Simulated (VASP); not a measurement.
VASP runs on Nb$_{2}$O$_{5}$ (space group C2/m) share one base input (PBEsol GGA, plane waves, VASP's PBE PAW potentials (set 64)) and change the settings named in each case.

**KPOINTS**
```
Automatic mesh
0
Gamma
5 5 4
0 0 0
```

POSCAR:
```
Nb2O5
1.0
  6.5362640000  -1.9390570000   0.0000000000
  6.5362640000   1.9390570000   0.0000000000
 -0.0591380000   0.0000000000   4.0382800000
Nb O
2 5
Direct
  0.8534800000   0.8534800000   0.9319400000
  0.1465200000   0.1465200000   0.0680600000
  0.8509600000   0.8509600000   0.4843700000
  0.1490400000   0.1490400000   0.5156300000
  0.0000000000   0.0000000000   0.0000000000
  0.6851000000   0.6851000000   0.0054300000
  0.3149000000   0.3149000000   0.9945700000
```

**INCAR**
```
EDIFF = 1E-6   ! SCF stop (eV)
SYSTEM = Nb2O5
ISMEAR = -1
ISIF = 2
ALGO = Normal   ! blocked Davidson
LCHARG = .FALSE.
SIGMA = 0.05
LWAVE = .FALSE.
LMAXMIX = 4
LREAL = .FALSE.   ! projection in real space or not
LASPH = .TRUE.   ! aspherical one-centre terms
GGA = PS
NELM = 100   ! most electronic steps
ENCUT = 400   ! plane-wave cut-off (eV)
PREC = Accurate
```

POTCAR, in this order: Nb_sv O (PBE.64 set). Program: vasp_std.

Q: The input is changed, and against the base run the pressure rises by 7.31 GPa; the largest force goes up by 0.667 eV/Å; the band gap rises by 0.77 eV. Which change was made?
(A) GGA removed, POTCAR Nb_sv O (LDA.64 set)
(B) LDAU = .TRUE., LDAUJ = 0 0, LDAUL = 2 -1, LDAUTYPE = 2, LDAUU = 7.0 0
(C) KPOINTS 2×2×2 Γ-centred mesh
(D) GGA_COMPAT = .FALSE., LNONCOLLINEAR = .TRUE., LSORBIT = .TRUE., MAGMOM = 0.0 0.0 0.0 0.0 0.0 0.0 0.0 0.0 0.0 0.0 0.0 0.0 0.0 0.0 0.0 0.0 0.0 0.0 0.0 0.0 0.0, program vasp_ncl

A: B, LDAU = .TRUE., LDAUJ = 0 0, LDAUL = 2 -1, LDAUTYPE = 2, LDAUU = 7.0 0

At this cut-off the stress carries a Pulay error, which pulls relaxed volumes low.

The structure comes from a computed database's Nb2O5 entry; how it stands against other phases isn't given here. The cell was not relaxed at this level, forces remain on its atoms, and it may have been scaled.
